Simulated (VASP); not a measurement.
Method: PBE GGA with spin-orbit coupling, VASP's PBE PAW potentials (set 64) (plane waves; VASP 6.6.1).

VASP ran on this input.

### INCAR
```
LSORBIT  =  .TRUE.
EDIFF  =  1E-6   # SCF stop (eV)
LCHARG  =  .FALSE.
LWAVE  =  .TRUE.
NELM  =  100   # most electronic steps
LREAL  =  .FALSE.
SIGMA  =  0.05
LASPH  =  .TRUE.   # aspherical one-centre terms
ENCUT  =  400
PREC  =  Accurate
GGA  =  PE
MAGMOM  =  0 0 0 0 0 0 0 0 0 0 0 0 0 0 0
SYSTEM  =  CsSnBr3
ALGO  =  Normal
ISMEAR  =  0   # Gaussian
LMAXMIX  =  4
GGA_COMPAT  =  .FALSE.
```

**POSCAR**
```
CsSnBr3
1.0
  5.9107889844   0.0000000000   0.0000000000
  0.0000000000   5.9107889844   0.0000000000
  0.0000000000   0.0000000000   5.9107889844
Cs Sn Br
1 1 3
Cart
  0.0000000000   0.0000000000   0.0000000000
  2.9553944922   2.9553944922   2.9553944922
  2.9553944922   0.0000000000   2.9553944922
  0.0000000000   2.9553944922   2.9553944922
  2.9553944922   2.9553944922   0.0000000000
```

KPOINTS:
```
Automatic mesh
0
Gamma
4 4 4
0 0 0
```

POTCAR, in this order: Cs_sv Sn_d Br (PBE.64 set). Program: vasp_ncl.

**Question.** What will the output report for the number of irreducible k-points (NKPTS), largest plane-wave count, number of space-group operations, FFT grid (NGX, NGY, NGZ)?

**Answer.** 
number of irreducible k-points (NKPTS): 10
largest plane-wave count: 7680
number of space-group operations: 48
FFT grid (NGX, NGY, NGZ): 40 × 40 × 40

The structure comes from a computed database's CsSnBr3 entry (Pm-3m); how it stands against other phases isn't given here. It was relaxed first.
